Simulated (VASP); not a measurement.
# CrHgF6 (P1) in VASP: single point with PBE+U

Aim: the single point of CrHgF6 with PBE+U.

Everything below comes from runs of VASP 6.6.1. Logs are shortened: lines on timing, memory, paths and dates and some standing lists are left out, and cuts for length are marked.

## 1. Starting point

The typed cell holds 8 atoms: a = 5.141 Å, b = 5.169 Å, c = 5.597 Å, α = 116.69°, β = 89.01°, γ = 121.03°.

The cell was built by a generator and needn't be a form met in nature.

## 2. Single point, PBE+U

INCAR reads:

```
PREC = Accurate ; ENCUT = 520
EDIFF = 1E-6 ; ISMEAR = -1
SIGMA = 0.1 ; LREAL = F
LASPH = T ; NELM = 150
ALGO = Normal ; ISIF = 2
LWAVE = F ; LCHARG = F
LMAXMIX = 4 ; LDAU = T
LDAUTYPE = 2 ; LDAUL = -1 2 -1
LDAUU = 0 2.53 0 ; LDAUJ = 0 0 0
LDAUPRINT = 1 ; GGA = PE
NBANDS = 43
```

KPOINTS reads:

```
Automatic mesh
0
Gamma
  4 5 4
  0 0.5 0
```

POSCAR reads:

```
CrHgF6
1.0
    5.1404390000     -0.0544630000      0.0187670000
   -2.6173860000      4.4572370000      0.0261980000
    0.0488460000     -2.9152360000      4.7775780000
F Cr Hg
6 1 1
Direct
    0.2813490000      0.8775710000      0.8152700000
    0.9354720000      0.1518080000      0.7863200000
    0.5913400000      0.5657880000      0.7988650000
    0.7873310000      0.2002460000      0.1984880000
    0.1444890000      0.8946820000      0.2429610000
    0.3966140000      0.4745000000      0.2283860000
    0.0016470000      0.0275990000      0.0063570000
    0.5176940000      0.0229660000      0.5057650000
```

Potentials or basis: VASP PAW PBE potentials, release 64 (F, Cr_pv, Hg).

The run is started by

```
$ cat potpaw_PBE.64/F/POTCAR potpaw_PBE.64/Cr_pv/POTCAR potpaw_PBE.64/Hg/POTCAR > POTCAR
$ mpirun -np 1 vasp_std > vasp.out
```

OUTCAR:

```text
PREC = Accurate
   ENCUT = 520
   EDIFF = 1E-6
   ISMEAR = -1
   LREAL = F
   LASPH = T
   NELM = 150
   ISIF = 2
   GGA = PE

 ion  position               nearest neighbor table
   1  0.281  0.878  0.815-   7 2.04   8 2.28
   2  0.935  0.152  0.786-   7 1.73   8 2.29
   3  0.591  0.566  0.799-   7 1.97   8 2.34
   4  0.787  0.200  0.198-   7 1.81   8 2.40
   5  0.144  0.895  0.243-   7 2.03   8 2.05
   6  0.397  0.474  0.228-   7 1.92   8 2.26
   7  0.002  0.028  0.006-   2 1.73   4 1.81   6 1.92   3 1.97   5 2.03   1 2.04
   8  0.518  0.023  0.506-   5 2.05   6 2.26   1 2.28   2 2.29   3 2.34   4 2.40

  LATTYP: Found a triclinic cell.
 ALAT       =     8.8607989373
 B/A-ratio  =     0.5833537529
 C/A-ratio  =     0.6392544690
 COS(alpha) =     0.0008537938
 COS(beta)  =     0.2645965956
 COS(gamma) =     0.8676597205

  Lattice vectors:

 A1 = (  -0.0943330000,   8.8600110000,   0.0711630000)
 A2 = (  -2.6173860000,   4.4572370000,   0.0261980000)
 A3 = (   2.5718990000,   1.4875380000,   4.8225430000)

Analysis of symmetry for initial positions (statically):
=====================================================================
 Subroutine PRICEL returns:
 Original cell was already a primitive cell.

 Routine SETGRP: Setting up the symmetry group for a
 triclinic supercell.

 Subroutine GETGRP returns: Found  1 space group operations
 (whereof  1 operations were pure point group operations)
 out of a pool of  2 trial point group operations.

The static configuration has the point symmetry C_1 .

Analysis of symmetry for dynamics (positions and initial velocities):
=====================================================================
 Subroutine PRICEL returns:
 Original cell was already a primitive cell.

 Routine SETGRP: Setting up the symmetry group for a
 triclinic supercell.

 Subroutine GETGRP returns: Found  1 space group operations
 (whereof  1 operations were pure point group operations)
 out of a pool of  2 trial point group operations.

The dynamic configuration has the point symmetry C_1 .

 Subroutine INISYM returns: Found  1 space group operations
 (whereof  1 operations are pure point group operations),
 and found     1 'primitive' translations

----------------------------------------------------------------------------------------

                                     Primitive cell

  volume of cell :     109.3152

  direct lattice vectors                    reciprocal lattice vectors
     5.140439000 -0.054463000  0.018767000     0.195500459  0.114403542  0.067809235
    -2.617386000  4.457237000  0.026198000     0.001879803  0.224652498  0.137061756
     0.048846000 -2.915236000  4.777578000    -0.000778261 -0.001681282  0.208293131

  length of vectors
     5.140761766  5.168980314  5.596984761     0.236445960  0.263169533  0.208301370

  position of ions in fractional coordinates (direct lattice)
     0.281349000  0.877571000  0.815270000
     0.935472000  0.151808000  0.786320000
     0.591340000  0.565788000  0.798865000
     0.787331000  0.200246000  0.198488000
     0.144489000  0.894682000  0.242961000
     0.396614000  0.474500000  0.228386000
     0.001647000  0.027599000  0.006357000
     0.517694000  0.022966000  0.505765000

  ion indices of the primitive-cell ions
   primitive index   ion index
                 1           1
                 2           2
                 3           3
                 4           4
                 5           5
                 6           6
                 7           7
                 8           8

----------------------------------------------------------------------------------------

 KPOINTS: Automatic mesh

Automatic generation of k-mesh.
 Grid dimensions read from file:
 generate k-points for:    4    5    4

 Generating k-lattice:

  Cartesian coordinates                     Fractional coordinates (reciprocal lattice)
     0.048875115  0.028600885  0.016952309     0.250000000  0.000000000  0.000000000
     0.000375961  0.044930500  0.027412351    -0.000000000  0.200000000 -0.000000000
    -0.000194565 -0.000420321  0.052073283    -0.000000000 -0.000000000  0.250000000

  Length of vectors
     0.059111490  0.052633907  0.052075343

  Shift w.r.t. Gamma in fractional coordinates (k-lattice)
     0.000000000  0.500000000  0.000000000

 Subroutine IBZKPT returns following result:
 ===========================================

 Found     42 irreducible k-points:

 Following reciprocal coordinates:
            Coordinates               Weight
  0.000000  0.100000  0.000000      2.000000
  0.250000  0.100000  0.000000      2.000000
  0.500000  0.100000  0.000000      2.000000
 -0.250000  0.100000  0.000000      2.000000
  0.000000  0.300000 -0.000000      2.000000
  0.250000  0.300000  0.000000      2.000000
[... 16 lines left out ...]
 -0.250000  0.500000  0.250000      2.000000
 -0.000000 -0.300000  0.250000      2.000000
 [... further k-points ...]
   k-points           NKPTS =     42   k-points in BZ     NKDIM =     42   number of bands    NBANDS=     43
   number of dos      NEDOS =    301   number of ions     NIONS =      8
   total plane-waves  NPLWV =  67200
   dimension x,y,z NGX =    40 NGY =   40 NGZ =   42
   dimension x,y,z NGXF=    80 NGYF=   80 NGZF=   84
   ions per type =               6   1   1
   NGX,Y,Z   is equivalent  to a cutoff of  12.94, 12.86, 12.48 a.u.
   NGXF,Y,Z  is equivalent  to a cutoff of  25.87, 25.73, 24.95 a.u.
 SYSTEM =  unknown system
   PREC   = accura    normal or accurate (medium, high low for compatibility)
   ISTART =      0    job   : 0-new  1-cont  2-samecut
   ICHARG =      2    charge: 1-file 2-atom 10-const
   ISPIN  =      1    spin polarized calculation?
   LNONCOLLINEAR =      F non collinear calculations
   LSORBIT =      F    spin-orbit coupling
   LASPH  =      T    aspherical Exc in radial PAW
   ENCUT  =  520.0 eV  38.22 Ry    6.18 a.u.   9.56  9.61 10.41*2*pi/ulx,y,z
   NELM   =    150;   NELMIN=  2; NELMDL= -5     # of ELM steps
   EDIFF  = 0.1E-05   stopping-criterion for ELM
   LREAL  =      F    real-space projection
   EDIFFG = 0.1E-04   stopping-criterion for IOM
   NSW    =      0    number of steps for IOM
   IBRION =     -1    ionic relax: 0-MD 1-quasi-New 2-CG
   NFREE  =      0    steps in history (QN), initial steepest desc. (CG)
   ISIF   =      2    stress and relaxation
   ISYM   =      2    0-nonsym 1-usesym 2-fastsym
   POTIM  = 0.5000    time-step for ionic-motion
   TEBEG  =    0.0;   TEEND  =   0.0 temperature during run
   PSTRESS=    0.0 pullay stress
   NELECT =      66.0000    total number of electrons
   NUPDOWN=      -1.0000    fix difference up-down
   EMIN   =  10.00;   EMAX   =-10.00  energy-range for DOS
   EFERMI =   0.00;   METHOD = LEGACY
   ISMEAR =    -1;   SIGMA  =   0.10  broadening in eV -4-tet -1-fermi 0-gaus
   EFERMI_NEDOS =   21; number of points for ismear=-14 and -15
   IALGO  =     38    algorithm
   IMIX   =      4    mixing-type and parameters
     AMIX     =   0.40;   BMIX     =  1.00
     AMIX_MAG =   1.60;   BMIX_MAG =  1.00
  volume/ion in A,a.u.               =      13.66        92.21
  Fermi-wavevector in a.u.,A,eV,Ry     =   1.383660  2.614738 26.048547  1.914514
  Thomas-Fermi vector in A             =   2.508237
   LORBIT       =      0    0 simple, 1 ext, 2 COOP (PROOUT), +10 PAW based schemes
 LDA+U is selected, type is set to LDAUTYPE =  2
   angular momentum for each species LDAUL =    -1    2   -1
   U (eV)           for each species LDAUU =   0.0  2.5  0.0
   J (eV)           for each species LDAUJ =   0.0  0.0  0.0
   GGA     = PE    functional components
   LHFCALC =     F    Hartree Fock is set to
   AEXX    =    0.0000 exact exchange contribution
   IVDW    =     0    specifies the selected vdW correction
   LEPSILON=     F    determine dielectric tensor
   LRPA    =     F    only Hartree local field effects (RPA)
 non-spin polarized calculation
  energy-cutoff  :      520.00
  volume of cell :      109.32
 maximum number of plane-waves:      2968
 NGX is ok and might be reduce to    40
   NGX = 19   NGY = 19   NGZ = 21

atom =   7  type =  2  l = 2

 onsite density matrix

spin component  1

  0.5159 -0.0936  0.0008  0.0285  0.0981
 -0.0936  0.3582  0.0080 -0.0287 -0.0383
  0.0008  0.0080  0.5208  0.0805  0.0653
  0.0285 -0.0287  0.0805  0.2820 -0.0439
  0.0981 -0.0383  0.0653 -0.0439  0.2731

spin component  2

  0.5159 -0.0936  0.0008  0.0285  0.0981
 -0.0936  0.3582  0.0080 -0.0287 -0.0383
  0.0008  0.0080  0.5208  0.0805  0.0653
  0.0285 -0.0287  0.0805  0.2820 -0.0439
  0.0981 -0.0383  0.0653 -0.0439  0.2731

 occupancies and eigenvectors

  o =  0.1743  v = -0.2143  0.1437 -0.2747  0.5912  0.7131  0.0000  0.0000  0.0000  0.0000  0.0000      0.0000  0.0000  0.0000  0.0000  0.0000  0.0000  0.0000  0.0000  0.0000  0.0000
  o =  0.1743  v =  0.0000  0.0000  0.0000  0.0000  0.0000 -0.2143  0.1437 -0.2747  0.5912  0.7131      0.0000  0.0000  0.0000  0.0000  0.0000  0.0000  0.0000  0.0000  0.0000  0.0000
  o =  0.2986  v = -0.3932 -0.5828  0.0768 -0.5298  0.4681  0.0000  0.0000  0.0000  0.0000  0.0000      0.0000  0.0000  0.0000  0.0000  0.0000  0.0000  0.0000  0.0000  0.0000  0.0000
  o =  0.2986  v =  0.0000  0.0000  0.0000  0.0000  0.0000 -0.3932 -0.5828  0.0768 -0.5298  0.4681      0.0000  0.0000  0.0000  0.0000  0.0000  0.0000  0.0000  0.0000  0.0000  0.0000
  o =  0.3299  v =  0.2171  0.6913  0.0633 -0.5519  0.4079  0.0000  0.0000  0.0000  0.0000  0.0000      0.0000  0.0000  0.0000  0.0000  0.0000  0.0000  0.0000  0.0000  0.0000  0.0000
  o =  0.3299  v =  0.0000  0.0000  0.0000  0.0000  0.0000  0.2171  0.6913  0.0633 -0.5519  0.4079      0.0000  0.0000  0.0000  0.0000  0.0000  0.0000  0.0000  0.0000  0.0000  0.0000
  o =  0.5424  v =  0.0000  0.0000  0.0000  0.0000  0.0000  0.3755 -0.1936 -0.8821 -0.2076 -0.0158      0.0000  0.0000  0.0000  0.0000  0.0000  0.0000  0.0000  0.0000  0.0000  0.0000
  o =  0.5424  v =  0.3755 -0.1936 -0.8821 -0.2076 -0.0158  0.0000  0.0000  0.0000  0.0000  0.0000      0.0000  0.0000  0.0000  0.0000  0.0000  0.0000  0.0000  0.0000  0.0000  0.0000
  o =  0.6047  v = -0.7819  0.3526 -0.3694 -0.1486 -0.3252  0.0000  0.0000  0.0000  0.0000  0.0000      0.0000  0.0000  0.0000  0.0000  0.0000  0.0000  0.0000  0.0000  0.0000  0.0000
  o =  0.6047  v =  0.0000  0.0000  0.0000  0.0000  0.0000 -0.7819  0.3526 -0.3694 -0.1486 -0.3252      0.0000  0.0000  0.0000  0.0000  0.0000  0.0000  0.0000  0.0000  0.0000  0.0000

 number of electron      66.0000002 magnetization

 Free energy of the ion-electron system (eV)
  ---------------------------------------------------
  ext. energy  EPLUGINS =         0.00000000
  ---------------------------------------------------
  free energy    TOTEN  =       -31.97420967 eV

  energy without entropy =      -31.70287749  energy(sigma->0) =      -31.83854358

 E-fermi :   0.1356     XC(G=0):  -9.5452

 val. band max:        0.1354062132   @ k =   0.5000   0.5000   0.2500
 cond. band min:       0.1368066335   @ k =   0.5000  -0.3000   0.2500
 fundamental gap:      0.0014004204
 Fermi energy:         0.1356310341

 k-point     1 :       0.0000    0.1000    0.0000
  band No.  band energies     occupation
      1     -45.0590      2.00000
      2     -44.6055      2.00000
      3     -44.1648      2.00000
      4     -23.5948      2.00000
      5     -22.7617      2.00000
      6     -22.3507      2.00000
[... 35 lines left out ...]
     42      10.3107      0.00000
     43      10.8929      0.00000

 k-point     2 :       0.2500    0.1000    0.0000
  band No.  band energies     occupation
      1     -45.0590      2.00000
      2     -44.6055      2.00000
      3     -44.1648      2.00000
      4     -23.5678      2.00000
      5     -22.7263      2.00000
      6     -22.3709      2.00000
[... 1004 lines left out ...]
 k-point    24 :      -0.0000   -0.3000    0.2500
  band No.  band energies     occupation
      1     -45.0590      2.00000
      2     -44.6055      2.00000
      3     -44.1648      2.00000
      4     -23.5693      2.00000
      5     -22.7494      2.00000
      6     -22.3438      2.00000
[... 35 lines left out ...]
     42      10.4378      0.00000
     43      10.9133      0.00000

 [... further k-points ...]

------------------------ aborting loop because EDIFF is reached ----------------------------------------

  FORCE on cell =-STRESS in cart. coord.  units (eV):
  Direction    XX          YY          ZZ          XY          YZ          ZX
  --------------------------------------------------------------------------------------
  -------------------------------------------------------------------------------------
  Total       -0.6761203      0.8605368      4.5700544     -0.9376870     -3.4535252      0.6822629
  in kB       -9.9095516     12.6124509     66.9809675    -13.7432023    -50.6165661      9.9995813
  external PRESSURE =      23.2279556 kB  Pullay stress =       0.0000000 kB

 VOLUME and BASIS-vectors are now :
 -----------------------------------------------------------------------------
  energy-cutoff  :      520.00
  volume of cell :      109.32
      direct lattice vectors                 reciprocal lattice vectors
     5.140439000 -0.054463000  0.018767000     0.195500459  0.114403542  0.067809235
    -2.617386000  4.457237000  0.026198000     0.001879803  0.224652498  0.137061756
     0.048846000 -2.915236000  4.777578000    -0.000778261 -0.001681282  0.208293131

 POSITION                                       TOTAL-FORCE (eV/Angst)
 -----------------------------------------------------------------------------------
     -0.81086      1.51951      3.92329        -1.980396      0.042207      0.026962
      4.44981     -1.66661      3.77824         0.256005      1.261677     -1.363233
      1.59788      0.16077      3.84256         1.308053      1.193532      0.769338
      3.53280      0.27102      0.96831         0.564250     -0.468764      0.826986
     -1.58712      3.27165      1.18692        -2.912799      0.694715     -1.649654
      0.80798      1.42756      1.11101        -0.335837     -0.959369     -0.659021
     -0.06346      0.10439      0.03113         2.299496     -1.854332      0.886232
      2.62577     -1.40025      2.42665         0.801228      0.090334      1.162391
 -----------------------------------------------------------------------------------
    total drift:                                0.000666     -0.000351     -0.000580

  FREE ENERGIE OF THE ION-ELECTRON SYSTEM (eV)
  ---------------------------------------------------
  free  energy   TOTEN  =       -31.9742096699 eV

  energy  without entropy=      -31.7028774910  energy(sigma->0) =      -31.83854358
```

Run time: 22 min. Hardware: 1 thread of Intel Xeon Platinum 8488C (Sapphire Rapids), shared host; peak memory 0.34 GiB.

What came out:

| Property | Result |
| --- | --- |
| Free energy | -31.9742 eV |
| Pressure | 2.3 GPa |
| Largest force | 3.419 eV/Å |
| Band gap on the k mesh | none (metal or under the smearing width) |

Forces in eV/Å, atoms in the order of the input:
```
F   -1.980  0.042  0.027
F    0.256  1.262 -1.363
F    1.308  1.194  0.769
F    0.564 -0.469  0.827
F   -2.913  0.695 -1.650
F   -0.336 -0.959 -0.659
Cr   2.299 -1.854  0.886
Hg   0.801  0.090  1.162
```

Stress tensor (GPa, compression positive):
```
-0.99 -1.37  1.00
-1.37  1.26 -5.06
 1.00 -5.06  6.70
```

Eigenvalues of the final occupation matrices:
```csv
site,spin,trace,eigenvalues
site 7 d,1,1.95,0.17 0.30 0.33 0.54 0.60
site 7 d,2,1.95,0.17 0.30 0.33 0.54 0.60
```

Caveat: the k mesh is coarse (spacing up to 0.37 Å⁻¹), so the values aren't converged; the run has no spin polarisation; U without spin polarisation on a metal has little footing; forces of over 1 eV/Å show positions far from the minimum, so gaps and moduli don't describe the material at rest.
